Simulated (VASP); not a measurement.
The cell holds one Al (fcc) (210) slab, with vacuum along c, ions free to move until forces fall under 0.03 eV/Å, no reconstruction beyond this cell, dipole correction on.

Here is the system:

```xyz
16
Lattice="4.9428 0.0000 0.0000 3.2952 3.6841 0.0000 0.0000 0.0000 29.3861" Properties=species:S:1:pos:R:3 pbc="T T T"
Al     6.1509     2.7507     8.0342
Al     0.3936     0.1760     8.7164
Al     2.8903     1.2926     9.7187
Al     5.3448     2.3903    10.6328
Al     7.8536     3.5122    11.5214
Al     2.0846     0.9322    12.4178
Al     4.5456     2.0329    13.3409
Al     7.0121     3.1359    14.2468
Al     1.2259     0.5482    15.1392
Al     3.6923     1.6513    16.0451
Al     6.1534     2.7519    16.9682
Al     0.3844     0.1719    17.8647
Al     2.8932     1.2939    18.7533
Al     5.3477     2.3916    19.6674
Al     7.8444     3.5081    20.6697
Al     2.0871     0.9334    21.3519
```

Method: PBE GGA, VASP's PBE PAW potentials (set 64) (plane waves; VASP). Numerical set-up: 400 eV cut-off, 8×8×1 Γ-centred mesh, first-order Methfessel-Paxton smearing of 0.10 eV, potentials Al.

Slab and bulk use different k-meshes, so the surface energy is good to a few per cent at best.

Task: Predict its surface energy, work function, band gap (on the k-mesh).

Result: 
```
Quantity                                                     Value
------------------------  ----------------------------------------
surface energy                                          1.00 J/m^2
work function                                              4.20 eV
band gap (on the k-mesh)  none (metal, semimetal or under 0.01 eV)
```

The cell is a thin slab with vacuum, built from Al (fcc): (210) face.
